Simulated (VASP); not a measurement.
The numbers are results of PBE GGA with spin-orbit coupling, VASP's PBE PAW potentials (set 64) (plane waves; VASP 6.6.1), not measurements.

A VASP calculation is set up with these files.

POSCAR:
```
Sn
1
    0.0000000000     3.3262222753     3.3262222753
    3.3262222753     0.0000000000     3.3262222753
    3.3262222753     3.3262222753    -0.0000000000
Sn
2
Direct
  0.0000000000   0.0000000000   1.0000000000
  0.2500000000   0.2500000000   0.2500000000
```

INCAR:
```
SYSTEM = Sn
PREC = Accurate
ENCUT = 400
EDIFF = 1E-6
NELM = 100
ALGO = Normal
LREAL = .FALSE.
LASPH = .TRUE.
ISMEAR = 0
SIGMA = 0.05
GGA = PE
LMAXMIX = 4
LWAVE = .FALSE.
LCHARG = .FALSE.
LSORBIT = .TRUE.
MAGMOM = 0 0 0 0 0 0
GGA_COMPAT = .FALSE.
```

### KPOINTS
```
Automatic mesh
0
Gamma
 9 9 9
```

File KPOINTS_OPT:
```
k-points along high-symmetry lines
8
Line-mode
Reciprocal
  0.000000   0.000000   0.000000 ! GAMMA
  0.500000   0.000000   0.500000 ! X

  0.500000   0.000000   0.500000 ! X
  0.625000   0.250000   0.625000 ! U

  0.375000   0.375000   0.750000 ! K
  0.000000   0.000000   0.000000 ! GAMMA

  0.000000   0.000000   0.000000 ! GAMMA
  0.500000   0.500000   0.500000 ! L

  0.500000   0.500000   0.500000 ! L
  0.500000   0.250000   0.750000 ! W

  0.500000   0.250000   0.750000 ! W
  0.500000   0.000000   0.500000 ! X
```

POTCAR, in this order: Sn_d (PBE.64 set). Program: vasp_ncl.

The resulting files:

OSZICAR:
```
       N       E                     dE             d eps       ncg     rms          rms(c)
DAV:   1     0.256304460137E+03    0.25630E+03   -0.12483E+04  2584   0.189E+03
DAV:   2     0.275623902678E+02   -0.22874E+03   -0.22494E+03  2528   0.508E+02
DAV:   3    -0.625962010057E+01   -0.33822E+02   -0.33417E+02  2860   0.185E+02
DAV:   4    -0.780003301629E+01   -0.15404E+01   -0.15363E+01  2888   0.448E+01
DAV:   5    -0.784899009417E+01   -0.48957E-01   -0.48953E-01  3520   0.762E+00    0.305E+00
DAV:   6    -0.781764579492E+01    0.31344E-01   -0.27914E-02  3148   0.233E+00    0.180E+00
DAV:   7    -0.780204582981E+01    0.15600E-01   -0.28046E-02  2716   0.190E+00    0.111E+00
DAV:   8    -0.780308250040E+01   -0.10367E-02   -0.47761E-03  3340   0.585E-01    0.136E-01
DAV:   9    -0.780412130620E+01   -0.10388E-02   -0.11456E-03  2716   0.398E-01    0.337E-02
DAV:  10    -0.780433777541E+01   -0.21647E-03   -0.22287E-04  2660   0.980E-02    0.135E-02
DAV:  11    -0.780436796439E+01   -0.30189E-04   -0.62377E-05  2780   0.605E-02    0.665E-03
DAV:  12    -0.780436938402E+01   -0.14196E-05   -0.19519E-06  2236   0.133E-02    0.381E-03
DAV:  13    -0.780437037266E+01   -0.98863E-06   -0.46003E-07  1712   0.704E-03
   1 F= -.78043704E+01 E0= -.78042860E+01  d E =-.168677E-03  mag=    -0.0000    -0.0000    -0.0000
       N       E                     dE             ncg
       N       E                     dE             ncg
```

### OUTCAR
```
------------------------ aborting loop because EDIFF is reached ----------------------------------------
  FORCE on cell =-STRESS in cart. coord.  units (eV):
  Direction    XX          YY          ZZ          XY          YZ          ZX
  --------------------------------------------------------------------------------------
  Total        0.0145189      0.0145189      0.0145189     -0.0000000     -0.0000000      0.0000000
  in kB        0.3160543      0.3160543      0.3160543     -0.0000000     -0.0000000      0.0000000
  external PRESSURE =       0.3160543 kB  Pullay stress =       0.0000000 kB
  volume of cell :       73.60
      direct lattice vectors                 reciprocal lattice vectors
     0.000000000  3.326222275  3.326222275    -0.150320682  0.150320682  0.150320682
     3.326222275  0.000000000  3.326222275     0.150320682 -0.150320682  0.150320682
     3.326222275  3.326222275  0.000000000     0.150320682  0.150320682 -0.150320682
 POSITION                                       TOTAL-FORCE (eV/Angst)
 -----------------------------------------------------------------------------------
      0.00000      0.00000      0.00000         0.000000      0.000000      0.000000
      1.66311      1.66311      1.66311        -0.000000     -0.000000     -0.000000
 -----------------------------------------------------------------------------------
    total drift:                               -0.000000      0.000000      0.000000
  FREE ENERGIE OF THE ION-ELECTRON SYSTEM (eV)
  ---------------------------------------------------
  free  energy   TOTEN  =        -7.8043703727 eV

  energy  without entropy=       -7.8042016959  energy(sigma->0) =       -7.80428603

 Ion:    1  E_soc:     -0.1163907

 Ion:    2  E_soc:     -0.1163907
```
(Selected blocks of OUTCAR.)

OUTCAR:
```
 val. band max:        4.7556979227   @ k =   0.4444   0.0000   0.0000

 cond. band min:       4.9007249206   @ k =   0.3333   0.0000   0.0000


 Fermi energy:         4.8600862453

 k-point     1 :       0.0000    0.0000    0.0000
  band No.  band energies     occupation
      1     -17.1753      1.00000
      2     -17.1753      1.00000
      3     -17.1753      1.00000
      4     -17.1753      1.00000
      5     -17.0943      1.00000
      6     -17.0943      1.00000
      7     -17.0943      1.00000
      8     -17.0943      1.00000
      9     -16.2524      1.00000
     10     -16.2524      1.00000
     11     -16.0801      1.00000
     12     -16.0801      1.00000
     13     -16.0801      1.00000
     14     -16.0801      1.00000
     15     -16.0412      1.00000
     16     -16.0412      1.00000
     17     -16.0412      1.00000
     18     -16.0412      1.00000
     19     -15.9374      1.00000
     20     -15.9374      1.00000
     21      -5.2395      1.00000
     22      -5.2395      1.00000
     23       3.7473      1.00000
     24       3.7473      1.00000
     25       4.5452      1.00000
     26       4.5452      1.00000
     27       5.1774      0.00000
     28       5.1774      0.00000
     29       5.1774      0.00000
     30       5.1774      0.00000
     31       6.7224      0.00000
     32       6.7224      0.00000
     33       7.1786      0.00000
     34       7.1786      0.00000
     35       7.1786      0.00000
     36       7.1786      0.00000

 k-point     2 :       0.1111    0.0000    0.0000
  band No.  band energies     occupation
      1     -17.1765      1.00000
      2     -17.1765      1.00000
      3     -17.1728      1.00000
      4     -17.1728      1.00000
      5     -17.0967      1.00000
      6     -17.0967      1.00000
      7     -17.0927      1.00000
      8     -17.0927      1.00000
      9     -16.2467      1.00000
     10     -16.2467      1.00000
     11     -16.0935      1.00000
     12     -16.0935      1.00000
...
```

The compound is Sn in the diamond structure, grey tin, stable below 13 °C. It was relaxed first, which changed the volume by +8 %. At this level it has no gap: the "val. band max" and "cond. band min" in OUTCAR are only the levels next to the Fermi energy on the 9×9×9 mesh, not the edges of a gap.
